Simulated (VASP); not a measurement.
These are PBEsol GGA, VASP's PBE PAW potentials (set 64) (plane waves; VASP 6.6.1) values and carry that method's errors.

VASP ran on this input.

File KPOINTS:
```
Regular mesh
0
gamma
  16 16 9
0 0 0
```

**INCAR**
```
SYSTEM = C
PREC = Accurate
ENCUT = 400
EDIFF = 1E-6
NELM = 100
ALGO = Normal
LREAL = .FALSE.
LASPH = .TRUE.
ISMEAR = 0
SIGMA = 0.05
GGA = PS
LWAVE = .FALSE.
LCHARG = .FALSE.
ISIF = 2
```

### POSCAR
```
C
3.5028350
  0.6073137901  -0.3506531138   0.0000000000
  0.6073137901   0.3506531138   0.0000000000
 -0.3937008166   0.0000000000   1.0000000000
C
2
Cartesian
  1.0121866072  -0.0000000000   0.0000900000
 -0.1912598436   0.0000000000   0.9999100000
```

POTCAR, in this order: C (PBE.64 set). Program: vasp_std.

Output of the run:

**OSZICAR**
```
       N       E                     dE             d eps       ncg     rms          rms(c)
DAV:   1    -0.495595994419E+01   -0.49560E+01   -0.37416E+03 10440   0.715E+02
DAV:   2    -0.203451763098E+02   -0.15389E+02   -0.14648E+02 15336   0.998E+01
DAV:   3    -0.205104404159E+02   -0.16526E+00   -0.16526E+00 11856   0.116E+01
DAV:   4    -0.205109866870E+02   -0.54627E-03   -0.54627E-03 16616   0.625E-01
DAV:   5    -0.205109868351E+02   -0.14814E-06   -0.14814E-06 11800   0.859E-03    0.648E+00
DAV:   6    -0.195977603646E+02    0.91323E+00   -0.96903E-01 11528   0.688E+00    0.378E+00
DAV:   7    -0.193026484744E+02    0.29511E+00   -0.10343E+00 13040   0.708E+00    0.982E-01
DAV:   8    -0.193041557569E+02   -0.15073E-02   -0.10422E-02 12496   0.878E-01    0.732E-02
DAV:   9    -0.193040989839E+02    0.56773E-04   -0.34912E-04 13952   0.148E-01    0.467E-02
DAV:  10    -0.193041870568E+02   -0.88073E-04   -0.12146E-04 10928   0.888E-02    0.180E-02
DAV:  11    -0.193041873349E+02   -0.27807E-06   -0.28879E-06 14344   0.123E-02
   1 F= -.19304187E+02 E0= -.19304187E+02  d E =-.141320E-19
```

**OUTCAR**
```
------------------------ aborting loop because EDIFF is reached ----------------------------------------
  FORCE on cell =-STRESS in cart. coord.  units (eV):
  Direction    XX          YY          ZZ          XY          YZ          ZX
  --------------------------------------------------------------------------------------
  Total        0.0089758     -0.0001654     -0.2277417      0.0000000      0.0000000     -0.0035551
  in kB        0.7856064     -0.0144772    -19.9330259      0.0000000      0.0000000     -0.3111572
  external PRESSURE =      -6.3872989 kB  Pullay stress =       0.0000000 kB
  volume of cell :       18.31
      direct lattice vectors                 reciprocal lattice vectors
     2.127320000 -1.228280000  0.000000000     0.235037512 -0.407073306  0.092534460
     2.127320000  1.228280000  0.000000000     0.235037512  0.407073306  0.092534460
    -1.379069000  0.000000000  3.502835000     0.000000000  0.000000000  0.285483044
 POSITION                                       TOTAL-FORCE (eV/Angst)
 -----------------------------------------------------------------------------------
      3.54552      0.00000      0.00032        -0.000498      0.000000     -0.002589
     -0.66995      0.00000      3.50252         0.000498      0.000000      0.002589
 -----------------------------------------------------------------------------------
    total drift:                                0.000000      0.000000     -0.000000
  FREE ENERGIE OF THE ION-ELECTRON SYSTEM (eV)
  ---------------------------------------------------
  free  energy   TOTEN  =       -19.3041873349 eV

  energy  without entropy=      -19.3041873349  energy(sigma->0) =      -19.30418733
```
(Selected blocks of OUTCAR.)

**OUTCAR**
```
 val. band max:        4.0462442517   @ k =  -0.3125   0.3125   0.0000

 cond. band min:       4.6573759856   @ k =  -0.3125   0.3750   0.3333


 Fermi energy:         4.3426105405

 k-point     1 :       0.0000    0.0000    0.0000
  band No.  band energies     occupation
      1     -15.3773      2.00000
      2      -2.5709      2.00000
      3       1.3181      2.00000
      4       1.3208      2.00000
      5       7.9899      0.00000
      6      12.7251      0.00000
      7      12.7286      0.00000
      8      15.8564      0.00000

 k-point     2 :       0.0625    0.0000   -0.0000
  band No.  band energies     occupation
      1     -15.2828      2.00000
      2      -2.4718      2.00000
      3       0.9435      2.00000
      4       1.1202      2.00000
      5       8.1230      0.00000
      6      12.7706      0.00000
      7      13.1303      0.00000
      8      15.5241      0.00000

 k-point     3 :       0.1250    0.0000   -0.0000
  band No.  band energies     occupation
      1     -14.9999      2.00000
      2      -2.1738      2.00000
      3      -0.0703      2.00000
      4       0.6061      2.00000
      5       8.5224      0.00000
      6      12.8098      0.00000
      7      14.2496      0.00000
      8      14.5972      0.00000

 k-point     4 :       0.1875    0.0000    0.0000
  band No.  band energies     occupation
      1     -14.5307      2.00000
      2      -1.6799      2.00000
      3      -1.4882      2.00000
      4      -0.0548      2.00000
      5       9.1842      0.00000
      6      12.7175      0.00000
      7      13.2493      0.00000
      8      15.9082      0.00000

 k-point     5 :       0.2500    0.0000   -0.0000
  band No.  band energies     occupation
      1     -13.8785      2.00000
      2      -3.1046      2.00000
      3      -0.9990      2.00000
      4      -0.7198      2.00000
      5      10.0899      0.00000
      6      11.6267      0.00000
      7      12.5489      0.00000
...
```

At this cut-off the stress carries a Pulay error, which pulls relaxed volumes low.

The structure is graphite with one layer per primitive cell, stacked nearly as in the rhombohedral form. Graphite is a semimetal: the gap between the printed band edges is an artefact of the 16 × 16 in-plane mesh, which misses the K point, near which the bands meet. PBEsol also has no dispersion term, which matters for the binding between layers. The cell was not relaxed at this level.
